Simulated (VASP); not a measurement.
Cost and result of VASP (PAW) for the band gap of ZnTe (zinc blende). Gaps are without spin-orbit coupling. Each level names its cell: its own relaxed one, PBE's, or the starting one. A gap is the smallest over the k-mesh and a band path; hybrids may have named points in place of the path, and GW has the mesh alone. The cost counts the self-consistent run with its band path or extra points (for GW, with the PBE run and the diagonalisation ahead of it), each on the mesh and cut-off of its row, so the ratios hold those differences too. With PBE it took about 60 core-seconds. Costs are core time on shared hosts, one run each; read them as rough ratios.

Unless said otherwise, spin-orbit coupling is left out, though it shifts the bands of the heavy elements here.

| level | k-mesh | cut-off (eV) | band gap (eV) | cost over PBE |
|---|---|---|---|---|
| PBE-D3(BJ) (own cell) | 8×8×8 | 520 | 1.28 | within a factor of 2 |
| PBE-D4 (own cell) | 8×8×8 | 520 | 1.28 | within a factor of 2 |
| LDA (own cell) | 9×9×9 | 520 | 1.30 | within a factor of 2 |
| PBEsol (own cell) | 9×9×9 | 520 | 1.23 | within a factor of 2 |
| PBE (own cell) | 8×8×8 | 520 | 1.06 | reference |
| rev-vdW-DF2 (own cell) | 8×8×8 | 520 | 1.05 | within a factor of 2 |
| revTPSS (own cell) | 8×8×8 | 520 | 1.51 | about 2 times |
| SCAN (own cell) | 8×8×8 | 520 | 1.62 | about 3 times |
| PBE0 (PBE cell) | 6×6×6 | 520 | … | … |

Problem. Complete the blanks.

Solution. 
- PBE0 (PBE cell), band gap (eV): 2.55
- PBE0 (PBE cell), cost over PBE: about 20 times

Left out are levels that failed, ran on another kind of processor or have no fit band path; at most nine are shown.

The compound is ZnTe in the zinc blende structure.
